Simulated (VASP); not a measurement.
```
InN
1.0
    0.00000     2.49000     2.49000
    2.49000     0.00000     2.49000
    2.49000     2.49000     0.00000
In N
1 1
Direct
  0.00000   0.00000   0.00000
  0.25000   0.25000   0.25000
```

The base run (VASP): PBE GGA, plane waves, VASP's PBE PAW potentials (set 64). Settings: 520 eV cut-off, 8×8×8 Γ-centred mesh, Gaussian smearing of 0.050 eV, potentials In_d N.

One setting is varied; ΔE counts from the most expensive setting. The base run took about 7 core-seconds. Times come from single runs on busy shared machines, so they are rough: good to a factor of about 2.

Pressures at a finite cut-off, here 520 eV, hold a Pulay part, which wasn't tested here.

| setting | cost over the base run | electronic steps | ΔE (meV/atom) | pressure (GPa) |
|---|---|---|---|---|
| KPOINTS 1×1×1 Γ-centred mesh | about 1/3 | 15 | 5636.5 | 74.87 |
| KPOINTS 4×4×4 Γ-centred mesh | within a factor of 2 | 13 | 29.1 | 6.01 |
| KPOINTS 6×6×6 Γ-centred mesh | within a factor of 2 | 13 | 3.0 | 5.77 |
| KPOINTS 7×7×7 Γ-centred mesh | within a factor of 2 | 13 | 1.2 | 5.74 |
| base run | reference | 13 | 0.5 | 5.74 |
| KPOINTS 11×11×11 Γ-centred mesh | within a factor of 2 | 13 | 0.1 | 5.72 |
| KPOINTS 13×13×13 Γ-centred mesh | about 2 times | 13 | 0.0 | 5.72 |
| KPOINTS 14×14×14 Γ-centred mesh | about 3 times | 13 | 0.0 | 5.72 |

Left out are runs that failed, have no time on record or changed the cell.

The compound is InN in the zinc blende structure, a metastable form; wurtzite is the usual one. The cell was not relaxed at this level.
